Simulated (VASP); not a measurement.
A VASP calculation is set up with these files.

POSCAR:
```
Ba(CuS)2
1
   -1.9509650000     1.9509650000     6.3250500000
    1.9509650000    -1.9509650000     6.3250500000
    1.9509650000     1.9509650000    -6.3250500000
Ba Cu S
1 2 2
Direct
  0.0000000000   0.0000000000   0.0000000000
  0.7500000000   0.2500000000   0.5000000000
  0.2500000000   0.7500000000   0.5000000000
  0.6410100000   0.6410100000   0.0000000000
  0.3589900000   0.3589900000   0.0000000000
```

### INCAR
```
SYSTEM = Ba(CuS)2
PREC = Accurate
ENCUT = 400
EDIFF = 1E-6
NELM = 4
ALGO = Normal
LREAL = .FALSE.
LASPH = .TRUE.
ISMEAR = 0
SIGMA = 0.05
GGA = PE
LMAXMIX = 4
LWAVE = .FALSE.
LCHARG = .FALSE.
ISIF = 2
```

### KPOINTS
```
Automatic mesh
0
Gamma
6 6 6
0 0 0
```

POTCAR, in this order: Ba_sv Cu S (PBE.64 set). Program: vasp_std.

The run wrote:

standard output:
```
 POSCAR found type information on POSCAR BaCuS
 POSCAR found :  3 types and       5 ions
 Reading from existing POTCAR
 Reading from existing POTCAR
 LDA part: xc-table for (Slater+PW92), standard interpolation
 POSCAR, INCAR and KPOINTS ok, starting setup
 WAVECAR not read
 entering main loop
       N       E                     dE             d eps       ncg     rms          rms(c)
DAV:   1     0.358213809380E+03    0.35821E+03   -0.16678E+04  1560   0.162E+03
DAV:   2     0.191688780174E+02   -0.33904E+03   -0.33156E+03  1604   0.371E+02
DAV:   3    -0.228189980091E+02   -0.41988E+02   -0.41158E+02  2312   0.146E+02
DAV:   4    -0.249587943559E+02   -0.21398E+01   -0.21250E+01  2704   0.326E+01

 -----------------------------------------------------------------------------
|                                                                             |
|           W    W    AA    RRRRR   N    N  II  N    N   GGGG   !!!           |
|           W    W   A  A   R    R  NN   N  II  NN   N  G    G  !!!           |
|           W    W  A    A  R    R  N N  N  II  N N  N  G       !!!           |
|           W WW W  AAAAAA  RRRRR   N  N N  II  N  N N  G  GGG   !            |
|           WW  WW  A    A  R   R   N   NN  II  N   NN  G    G                |
|           W    W  A    A  R    R  N    N  II  N    N   GGGG   !!!           |
|                                                                             |
|     The electronic self-consistency was not achieved in the given           |
|     number of steps (NELM). The forces and other quantities evaluated       |
|     might not be reliable so examine the results carefully. If you find     |
|     spurious results, we suggest increasing NELM, if you were close to      |
|     convergence or switching to a different ALGO or adjusting the           |
|     density mixing parameters otherwise.                                    |
|                                                                             |
 -----------------------------------------------------------------------------

   1 F= -.24958794E+02 E0= -.24956973E+02  d E =-.364220E-02
```

### OUTCAR
```
------------------------ aborting loop EDIFF was not reached (unconverged)  ----------------------------
  FORCE on cell =-STRESS in cart. coord.  units (eV):
  Direction    XX          YY          ZZ          XY          YZ          ZX
  --------------------------------------------------------------------------------------
  Total     -206.4444635   -206.4444635   -226.4639127      0.0000000      0.0000000      0.0000000
  in kB    -3434.7166220  -3434.7166220  -3767.7899038      0.0000000      0.0000000      0.0000000
  external PRESSURE =   -3545.7410492 kB  Pullay stress =       0.0000000 kB
  volume of cell :       96.30
      direct lattice vectors                 reciprocal lattice vectors
    -1.950965000  1.950965000  6.325050000     0.000000000  0.256283429  0.079050758
     1.950965000 -1.950965000  6.325050000     0.256283429  0.000000000  0.079050758
     1.950965000  1.950965000 -6.325050000     0.256283429  0.256283429  0.000000000
 POSITION                                       TOTAL-FORCE (eV/Angst)
 -----------------------------------------------------------------------------------
      0.00000      0.00000      0.00000         0.000000      0.000000     -0.000000
      0.00000      1.95097      3.16253         0.000000      0.000000     -0.000000
      1.95097      0.00000      3.16253         0.000000      0.000000     -0.000000
      0.00000      0.00000      8.10884        -0.000000     -0.000000     -0.473182
      0.00000      0.00000      4.54126         0.000000      0.000000      0.473182
 -----------------------------------------------------------------------------------
    total drift:                                0.000000      0.000000     -0.000000
  FREE ENERGIE OF THE ION-ELECTRON SYSTEM (eV)
  ---------------------------------------------------
  free  energy   TOTEN  =       -24.9587943559 eV

  energy  without entropy=      -24.9551521572  energy(sigma->0) =      -24.95697326
```
(Selected blocks of OUTCAR.)

Q: From input and log, find the fault in this run and mend it.

A: The cause: NELM is too small, so the electronic loop ends before EDIFF is met. The run did not converge; its last values are not results. Against the sound run, the energy per atom (σ→0) decreases by 0.554 eV/atom; the pressure falls by 355.84 GPa; the largest force increases by 0.247 eV/Å. To mend it, set NELM = 100.

The mended run (PBE GGA, plane waves, VASP's PBE PAW potentials (set 64)) converges, and its OSZICAR ends with
```
   1 F= -.22187989E+02 E0= -.22187989E+02  d E =-.131620E-10
```

The structure comes from a computed database's BaCu2S2 entry (I4/mmm); how it stands against other phases isn't given here. The cell was not relaxed at this level.
